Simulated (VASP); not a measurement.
# Ni5C2 in VASP: settings compared

One slab, Ni5C2, is run at these levels: PBE+D3(BJ), PBE+D4, PBE+TS; tasks: single point.

Everything below comes from runs of VASP 6.6.1. Logs are shortened: lines on timing, memory, paths and dates and some standing lists are left out, and cuts for length are marked.

**1. Starting point**

The cell holds a slab with vacuum, 7 atoms: a = 2.492 Å, b = 2.492 Å, c = 23.486 Å, α = 90.00°, β = 90.00°, γ = 120.00°.

The cell was built by a generator and needn't be a form met in nature.

**2. Single point, PBE+D3(BJ), collinear spin, ferromagnetic start**

INCAR

```
PREC = Accurate
ENCUT = 520
EDIFF = 1E-6
ISMEAR = -1
SIGMA = 0.05
LREAL = F
LASPH = T
NELM = 100
ALGO = Normal
ISIF = 2
LWAVE = F
LCHARG = F
ISPIN = 2
MAGMOM = 1 1 1 1 1 0 0
LORBIT = 11
LMAXMIX = 4
GGA = PE
IVDW = 12
```

KPOINTS

```
regular mesh
0
Gamma
  12 12 1
```

POSCAR

```
Ni5C2
1.0
    2.4920000000      0.0000000000      0.0000000000
   -1.2460000000      2.1581353062      0.0000000000
    0.0000000000      0.0000000000     23.4860000000
Ni C
5 2
Direct
    0.0000000000      0.0000000000      0.2767606234
    0.3333333333      0.6666666667      0.3633654092
    0.6666666667      0.3333333333      0.4499701950
    0.0000000000      0.0000000000      0.5365749808
    0.3333333333      0.6666666667      0.6231797667
    0.3333333333      0.6666666667      0.7232393766
    0.6666666667      0.3333333333      0.7232393766
```

Potentials or basis: VASP PAW PBE potentials, release 64 (Ni, C).

Run with:

```
$ cat potpaw_PBE.64/Ni/POTCAR potpaw_PBE.64/C/POTCAR > POTCAR
$ mpirun -np 1 vasp_std > vasp.out
```

OUTCAR:

```text
PREC = Accurate
   ENCUT = 520
   EDIFF = 1E-6
   ISMEAR = -1
   LREAL = F
   LASPH = T
   NELM = 100
   ISIF = 2
   ISPIN = 2
   LORBIT = 11
   GGA = PE
   IVDW = 12
 IVDW          = 12

 ion  position               nearest neighbor table
   1  0.000  0.000  0.277-   2 2.49   2 2.49   2 2.49
   2  0.333  0.667  0.363-   3 2.49   1 2.49   3 2.49   1 2.49   1 2.49   3 2.49
   3  0.667  0.333  0.450-   2 2.49   4 2.49   2 2.49   4 2.49   4 2.49   2 2.49
   4  0.000  0.000  0.537-   3 2.49   3 2.49   3 2.49   5 2.49   5 2.49   5 2.49
   5  0.333  0.667  0.623-   6 2.35   4 2.49   4 2.49   4 2.49
   6  0.333  0.667  0.723-   7 1.44   7 1.44   7 1.44   5 2.35
   7  0.667  0.333  0.723-   6 1.44   6 1.44   6 1.44

  LATTYP: Found a hexagonal cell.
 ALAT       =     2.4920000000
 C/A-ratio  =     9.4245585875

  Lattice vectors:

 A1 = (   2.4920000000,   0.0000000000,   0.0000000000)
 A2 = (  -1.2460000000,   2.1581353062,   0.0000000000)
 A3 = (   0.0000000000,   0.0000000000,  23.4860000000)

Analysis of symmetry for initial positions (statically):
=====================================================================
 Subroutine PRICEL returns:
 Original cell was already a primitive cell.

 Routine SETGRP: Setting up the symmetry group for a
 hexagonal supercell.

 Subroutine GETGRP returns: Found  6 space group operations
 (whereof  6 operations were pure point group operations)
 out of a pool of 24 trial point group operations.

The static configuration has the point symmetry C_3v.

Analysis of symmetry for dynamics (positions and initial velocities):
=====================================================================
 Subroutine PRICEL returns:
 Original cell was already a primitive cell.

 Routine SETGRP: Setting up the symmetry group for a
 hexagonal supercell.

 Subroutine GETGRP returns: Found  6 space group operations
 (whereof  6 operations were pure point group operations)
 out of a pool of 24 trial point group operations.

The dynamic configuration has the point symmetry C_3v.

Analysis of structural, dynamic, and magnetic symmetry:
=====================================================================
 Subroutine PRICEL returns:
 Original cell was already a primitive cell.

 Routine SETGRP: Setting up the symmetry group for a
 hexagonal supercell.

 Subroutine GETGRP returns: Found  6 space group operations
 (whereof  6 operations were pure point group operations)
 out of a pool of 24 trial point group operations.

The overall configuration has the point symmetry C_3v.

 Subroutine INISYM returns: Found  6 space group operations
 (whereof  6 operations are pure point group operations),
 and found     1 'primitive' translations

----------------------------------------------------------------------------------------

                                     Primitive cell

  volume of cell :     126.3094

  direct lattice vectors                    reciprocal lattice vectors
     2.492000000  0.000000000  0.000000000     0.401284109  0.231681488  0.000000000
    -1.246000000  2.158135306  0.000000000     0.000000000  0.463362977  0.000000000
     0.000000000  0.000000000 23.486000000     0.000000000  0.000000000  0.042578557

  length of vectors
     2.492000000  2.492000000 23.486000000     0.463362977  0.463362977  0.042578557

  position of ions in fractional coordinates (direct lattice)
     0.000000000  0.000000000  0.276760623
     0.333333333  0.666666667  0.363365409
     0.666666667  0.333333333  0.449970195
     0.000000000  0.000000000  0.536574981
     0.333333333  0.666666667  0.623179767
     0.333333333  0.666666667  0.723239377
     0.666666667  0.333333333  0.723239377

  ion indices of the primitive-cell ions
   primitive index   ion index
                 1           1
                 2           2
                 3           3
                 4           4
                 5           5
                 6           6
                 7           7

----------------------------------------------------------------------------------------

 KPOINTS: regular mesh

Automatic generation of k-mesh.
 Grid dimensions read from file:
 generate k-points for:   12   12    1

 Generating k-lattice:

  Cartesian coordinates                     Fractional coordinates (reciprocal lattice)
     0.033440342  0.019306791  0.000000000     0.083333333 -0.000000000  0.000000000
     0.000000000  0.038613581  0.000000000     0.000000000  0.083333333  0.000000000
     0.000000000  0.000000000  0.042578557     0.000000000  0.000000000  1.000000000

  Length of vectors
     0.038613581  0.038613581  0.042578557

  Shift w.r.t. Gamma in fractional coordinates (k-lattice)
     0.000000000  0.000000000  0.000000000

 Subroutine IBZKPT returns following result:
 ===========================================

 Found     19 irreducible k-points:

 Following reciprocal coordinates:
            Coordinates               Weight
  0.000000  0.000000  0.000000      1.000000
  0.083333  0.000000  0.000000      6.000000
  0.166667  0.000000  0.000000      6.000000
  0.250000  0.000000  0.000000      6.000000
  0.333333 -0.000000  0.000000      6.000000
  0.416667 -0.000000  0.000000      6.000000
[... 11 lines left out ...]
  0.333333  0.250000  0.000000     12.000000
  0.333333  0.333333  0.000000      2.000000
   k-points           NKPTS =     19   k-points in BZ     NKDIM =     19   number of bands    NBANDS=     37
   number of dos      NEDOS =    301   number of ions     NIONS =      7
   total plane-waves  NPLWV =  72000
   dimension x,y,z NGX =    20 NGY =   20 NGZ =  180
   dimension x,y,z NGXF=    40 NGYF=   40 NGZF=  360
   ions per type =               5   2
   NGX,Y,Z   is equivalent  to a cutoff of  13.34, 13.34, 12.74 a.u.
   NGXF,Y,Z  is equivalent  to a cutoff of  26.68, 26.68, 25.48 a.u.
 SYSTEM =  unknown system
   PREC   = accura    normal or accurate (medium, high low for compatibility)
   ISTART =      0    job   : 0-new  1-cont  2-samecut
   ICHARG =      2    charge: 1-file 2-atom 10-const
   ISPIN  =      2    spin polarized calculation?
   LNONCOLLINEAR =      F non collinear calculations
   LSORBIT =      F    spin-orbit coupling
   LASPH  =      T    aspherical Exc in radial PAW
   ENCUT  =  520.0 eV  38.22 Ry    6.18 a.u.   4.63  4.63 43.67*2*pi/ulx,y,z
   NELM   =    100;   NELMIN=  2; NELMDL= -5     # of ELM steps
   EDIFF  = 0.1E-05   stopping-criterion for ELM
   LREAL  =      F    real-space projection
   EDIFFG = 0.1E-04   stopping-criterion for IOM
   NSW    =      0    number of steps for IOM
   IBRION =     -1    ionic relax: 0-MD 1-quasi-New 2-CG
   NFREE  =      0    steps in history (QN), initial steepest desc. (CG)
   ISIF   =      2    stress and relaxation
   ISYM   =      2    0-nonsym 1-usesym 2-fastsym
   POTIM  = 0.5000    time-step for ionic-motion
   TEBEG  =    0.0;   TEEND  =   0.0 temperature during run
   PSTRESS=    0.0 pullay stress
   NELECT =      58.0000    total number of electrons
   NUPDOWN=      -1.0000    fix difference up-down
   EMIN   =  10.00;   EMAX   =-10.00  energy-range for DOS
   EFERMI =   0.00;   METHOD = LEGACY
   ISMEAR =    -1;   SIGMA  =   0.05  broadening in eV -4-tet -1-fermi 0-gaus
   EFERMI_NEDOS =   21; number of points for ismear=-14 and -15
   IALGO  =     38    algorithm
   IMIX   =      4    mixing-type and parameters
     AMIX     =   0.40;   BMIX     =  1.00
     AMIX_MAG =   1.60;   BMIX_MAG =  1.00
  volume/ion in A,a.u.               =      18.04       121.77
  Fermi-wavevector in a.u.,A,eV,Ry     =   1.263006  2.386736 21.703814  1.595185
  Thomas-Fermi vector in A             =   2.396385
   LORBIT       =     11    0 simple, 1 ext, 2 COOP (PROOUT), +10 PAW based schemes
   GGA     = PE    functional components
   LHFCALC =     F    Hartree Fock is set to
   AEXX    =    0.0000 exact exchange contribution
   IVDW    =    12    specifies the selected vdW correction
   LEPSILON=     F    determine dielectric tensor
   LRPA    =     F    only Hartree local field effects (RPA)
 spin polarized calculation
  energy-cutoff  :      520.00
  volume of cell :      126.31
 maximum number of plane-waves:      3438
 NGX is ok and might be reduce to    20
   NGX =  9   NGY =  9   NGZ = 87

 number of electron      58.0000007 magnetization       3.4187765

 Free energy of the ion-electron system (eV)
  ---------------------------------------------------
  ext. energy  EPLUGINS =         0.00000000
  ---------------------------------------------------
  free energy    TOTEN  =       -44.47996184 eV

  energy without entropy =      -44.40191035  energy(sigma->0) =      -44.44093610

 E-fermi :   2.9154     XC(G=0):  -7.7162

 val. band max:        2.9130823183   @ k =   0.3333   0.1667   0.0000
 cond. band min:       2.9191220436   @ k =   0.3333   0.2500   0.0000
 fundamental gap:      0.0060397253
 Fermi energy:         2.9153611216

 spin component 1

 k-point     1 :       0.0000    0.0000    0.0000
  band No.  band energies     occupation
      1     -17.2659      1.00000
      2      -6.3442      1.00000
      3      -5.6472      1.00000
      4      -4.6347      1.00000
      5      -3.3020      1.00000
      6      -2.2072      1.00000
[... 29 lines left out ...]
     36       6.6175      0.00000
     37       7.4875      0.00000

 k-point     2 :       0.0833    0.0000    0.0000
  band No.  band energies     occupation
      1     -17.1040      1.00000
      2      -6.1395      1.00000
      3      -5.4161      1.00000
      4      -4.4133      1.00000
      5      -3.0946      1.00000
      6      -2.0220      1.00000
[... 29 lines left out ...]
     36       6.8312      0.00000
     37       7.7122      0.00000
[... 638 lines left out ...]
     36       9.5892      0.00000
     37      10.4039      0.00000

 k-point    19 :       0.3333    0.3333    0.0000
  band No.  band energies     occupation
      1     -10.4730      1.00000
      2     -10.4637      1.00000
      3      -8.2612      1.00000
      4      -0.7490      1.00000
      5      -0.6717      1.00000
      6      -0.6665      1.00000
[... 29 lines left out ...]
     36       8.7338      0.00000
     37       9.8058      0.00000
 Fermi energy:         2.9153611216

 spin component 2

 k-point     1 :       0.0000    0.0000    0.0000
  band No.  band energies     occupation
      1     -17.2590      1.00000
      2      -6.3444      1.00000
      3      -5.6707      1.00000
      4      -4.6515      1.00000
      5      -3.2732      1.00000
      6      -1.9942      1.00000
[... 29 lines left out ...]
     36       6.7072      0.00000
     37       7.5177      0.00000

 k-point     2 :       0.0833    0.0000    0.0000
  band No.  band energies     occupation
      1     -17.0971      1.00000
      2      -6.1386      1.00000
      3      -5.4394      1.00000
      4      -4.4294      1.00000
      5      -3.0637      1.00000
      6      -1.8026      1.00000
[... 29 lines left out ...]
     36       6.9218      0.00000
     37       7.7433      0.00000
[... 638 lines left out ...]
     36       9.8890      0.00000
     37      10.6074      0.00000

 k-point    19 :       0.3333    0.3333    0.0000
  band No.  band energies     occupation
      1     -10.4889      1.00000
      2     -10.4300      1.00000
      3      -8.2570      1.00000
      4      -0.1460      1.00000
      5      -0.1434      1.00000
      6      -0.1034      1.00000
[... 29 lines left out ...]
     36       8.9854      0.00000
     37      10.0785      0.00000

------------------------ aborting loop because EDIFF is reached ----------------------------------------

 Edisp (eV)   -2.22903

 E8    (eV) :    -0.9460

  FORCE on cell =-STRESS in cart. coord.  units (eV):
  Direction    XX          YY          ZZ          XY          YZ          ZX
  --------------------------------------------------------------------------------------
  -------------------------------------------------------------------------------------
  Total      -2.93105    -2.93105    -2.28747     0.00000     0.00000     0.00000
  in kB     -37.17908   -37.17908   -29.01546     0.00000     0.00000     0.00000
  external pressure =      -34.46 kB  Pullay stress =        0.00 kB

 VOLUME and BASIS-vectors are now :
 -----------------------------------------------------------------------------
  energy-cutoff  :      520.00
  volume of cell :      126.31
      direct lattice vectors                 reciprocal lattice vectors
     2.492000000  0.000000000  0.000000000     0.401284109  0.231681488  0.000000000
    -1.246000000  2.158135306  0.000000000     0.000000000  0.463362977  0.000000000
     0.000000000  0.000000000 23.486000000     0.000000000  0.000000000  0.042578557

 POSITION                                       TOTAL-FORCE (eV/Angst)
 -----------------------------------------------------------------------------------
      0.00000      0.00000      6.50000         0.000000      0.000000      0.248486
     -0.00000      1.43876      8.53400        -0.000000      0.000000     -0.010025
      1.24600      0.71938     10.56800         0.000000     -0.000000      0.027874
      0.00000      0.00000     12.60200         0.000000      0.000000      0.011893
     -0.00000      1.43876     14.63600         0.000000      0.000000     -0.219387
     -0.00000      1.43876     16.98600         0.000000      0.000000     -0.123632
      1.24600      0.71938     16.98600         0.000000      0.000000      0.064790
 -----------------------------------------------------------------------------------
    total drift:                                0.000001     -0.000001     -0.001098

  FREE ENERGIE OF THE ION-ELECTRON SYSTEM (eV)
  ---------------------------------------------------
  free  energy   TOTEN  =       -46.7089879203 eV

  energy  without entropy=      -46.6309364265  energy(sigma->0) =      -46.66996217

 total charge

# of ion       s       p       d       tot
------------------------------------------
    1        0.489   0.379   8.297   9.165
    2        0.492   0.492   8.307   9.291
    3        0.498   0.496   8.305   9.299
    4        0.492   0.497   8.301   9.290
    5        0.470   0.422   8.353   9.245
    6        0.852   1.772   0.000   2.624
    7        0.856   1.748   0.000   2.604
--------------------------------------------------
tot          4.148   5.806  41.563  51.518

 magnetization (x)

# of ion       s       p       d       tot
------------------------------------------
    1       -0.002  -0.021   0.742   0.718
    2       -0.006  -0.025   0.755   0.723
    3       -0.004  -0.024   0.716   0.687
    4       -0.006  -0.022   0.734   0.706
    5       -0.001  -0.021   0.657   0.635
    6       -0.001  -0.013   0.000  -0.014
    7        0.002   0.020   0.000   0.021
--------------------------------------------------
tot         -0.019  -0.106   3.602   3.477
```

It took 7.5 min on 1 thread of Intel Xeon Platinum 8488C (Sapphire Rapids), shared host; peak memory 0.37 GiB.

What came out:

```yaml
Free_energy: -46.7090 eV
Largest_force: 0.248 eV/Å
Band_gap_on_the_k_mesh: none (metal or under the smearing width)
Net_moment: 3.42 μB per cell
Site_moments: Ni +0.72, +0.69, +0.71, +0.64; C -0.01, +0.02 μB
Valence_electrons_inside_the_program's_atomic_spheres: Ni 9.16, 9.29, 9.30, 9.24; C 2.62, 2.60
Dispersion_energy_per_atom: -0.318 eV
```

Forces on the atoms (eV/Å):
```
Ni   0.000  0.000  0.248
Ni   0.000  0.000 -0.010
Ni   0.000  0.000  0.028
Ni   0.000  0.000  0.012
Ni   0.000  0.000 -0.219
C    0.000  0.000 -0.124
C    0.000  0.000  0.065
```

Levels at points of the mesh, in eV from the Fermi level:
Spin up:
```
           k point  band 28  band 29  band 30  band 31  band 32  band 33  band 34  band 35
(0.00, 0.00, 0.00)    -1.04    -1.04    -0.78    -0.78    -0.67    -0.67    -0.16     1.62
(0.50, 0.00, 0.00)    -0.46    -0.44    -0.03     0.93     1.80     2.34     2.56     2.94
```
Spin down:
| k point | band 22 | band 23 | band 24 | band 25 | band 26 | band 27 | band 28 | band 29 | band 30 | band 31 |
| --- | --- | --- | --- | --- | --- | --- | --- | --- | --- | --- |
| (0.00, 0.00, 0.00) | -1.32 | -1.32 | -0.68 | -0.68 | -0.60 | -0.60 | -0.39 | -0.39 | -0.07 | -0.07 |
| (0.50, 0.00, 0.00) | -0.25 | 0.01 | 0.10 | 0.17 | 0.22 | 0.31 | 0.35 | 0.38 | 0.45 | 1.22 |

**3. Single point, PBE+D4, collinear spin, ferromagnetic start**

INCAR, as its differences from that of step 2:

```diff
@@ -17,2 +17,2 @@
 GGA = PE
-IVDW = 12
+IVDW = 13
```

KPOINTS is that of step 2.

POSCAR is that of step 2.

Potentials or basis: VASP PAW PBE potentials, release 64 (Ni, C).

Run with:

```
$ cat potpaw_PBE.64/Ni/POTCAR potpaw_PBE.64/C/POTCAR > POTCAR
$ mpirun -np 1 vasp_std > vasp.out
```

It took 8.4 min on 1 thread of Intel Xeon Platinum 8488C (Sapphire Rapids), shared host; peak memory 0.35 GiB.

The run converged. Its results:

```
Free energy                                           : -46.8217 eV
Largest force                                         : 0.246 eV/Å
Band gap on the k mesh                                : none (metal or under the smearing width)
Net moment                                            : 3.42 μB per cell
Site moments                                          : Ni +0.72, +0.69, +0.71, +0.64; C -0.01, +0.02 μB
Valence electrons inside the program's atomic spheres : Ni 9.16, 9.29, 9.30, 9.24; C 2.62, 2.60
Dispersion energy per atom                            : -0.335 eV
```

Forces on the atoms (eV/Å):
```
Ni   0.000  0.000  0.246
Ni   0.000  0.000 -0.012
Ni   0.000  0.000  0.018
Ni   0.000  0.000  0.020
Ni   0.000  0.000 -0.236
C    0.000  0.000 -0.002
C    0.000  0.000 -0.035
```

Levels at points of the mesh, in eV from the Fermi level:
Spin up:
```
           k point  band 27  band 28  band 29  band 30  band 31  band 32  band 33  band 34  band 35  band 36
(0.00, 0.00, 0.00)    -1.27    -1.04    -1.04    -0.78    -0.78    -0.67    -0.67    -0.16     1.62     3.70
(0.50, 0.00, 0.00)    -0.58    -0.46    -0.44    -0.03     0.93     1.80     2.34     2.56     2.94     5.91
```
Spin down:
| k point | band 24 | band 25 | band 26 | band 27 | band 28 | band 29 |
| --- | --- | --- | --- | --- | --- | --- |
| (0.00, 0.00, 0.00) | -0.68 | -0.68 | -0.60 | -0.60 | -0.39 | -0.39 |
| (0.50, 0.00, 0.00) | 0.10 | 0.17 | 0.22 | 0.31 | 0.35 | 0.38 |

**4. Single point, PBE+TS, collinear spin, ferromagnetic start**

INCAR, as its differences from that of step 3:

```diff
@@ -17,2 +17,2 @@
 GGA = PE
-IVDW = 13
+IVDW = 2
```

KPOINTS is that of step 3.

POSCAR is that of step 3.

Run with:

```
$ cat potpaw_PBE.64/Ni/POTCAR potpaw_PBE.64/C/POTCAR > POTCAR
$ mpirun -np 1 vasp_std > vasp.out
```

It took 8.4 min on 1 thread of Intel Xeon Platinum 8488C (Sapphire Rapids), shared host; peak memory 0.37 GiB.

The run converged. Its results:

- Free energy: -48.3618 eV
- Largest force: 0.444 eV/Å
- Band gap on the k mesh: none (metal or under the smearing width)
- Net moment: 3.42 μB per cell
- Site moments: Ni +0.72, +0.69, +0.71, +0.64; C -0.01, +0.02 μB
- Valence electrons inside the program's atomic spheres: Ni 9.16, 9.29, 9.30, 9.24; C 2.62, 2.60
- Hirshfeld charges: Ni -0.01, +0.00, -0.00, +0.03; C -0.02, -0.00 e
- Dispersion energy per atom: -0.555 eV

Forces on the atoms (eV/Å):
```
Ni   0.000  0.000  0.444
Ni   0.000  0.000  0.108
Ni   0.000  0.000  0.036
Ni   0.000  0.000 -0.064
Ni   0.000  0.000 -0.343
C    0.000  0.000 -0.136
C    0.000  0.000 -0.046
```

Levels at points of the mesh, in eV from the Fermi level:
Spin up:
| k point | band 27 | band 28 | band 29 | band 30 | band 31 | band 32 | band 33 | band 34 | band 35 | band 36 |
| --- | --- | --- | --- | --- | --- | --- | --- | --- | --- | --- |
| (0.00, 0.00, 0.00) | -1.27 | -1.04 | -1.04 | -0.78 | -0.78 | -0.67 | -0.67 | -0.16 | 1.62 | 3.70 |
| (0.50, 0.00, 0.00) | -0.58 | -0.46 | -0.44 | -0.03 | 0.93 | 1.80 | 2.34 | 2.56 | 2.94 | 5.91 |
Spin down:
```csv
k point,band 22,band 23,band 24,band 25,band 26,band 27,band 28,band 29,band 30,band 31
"(0.00, 0.00, 0.00)",-1.32,-1.32,-0.68,-0.68,-0.60,-0.60,-0.39,-0.39,-0.07,-0.07
"(0.50, 0.00, 0.00)",-0.25,0.01,0.10,0.17,0.22,0.31,0.35,0.38,0.45,1.22
```

Caveat: atom-pairwise D2, TS and ULG terms overbind metals.

[end of part 1 of 2]
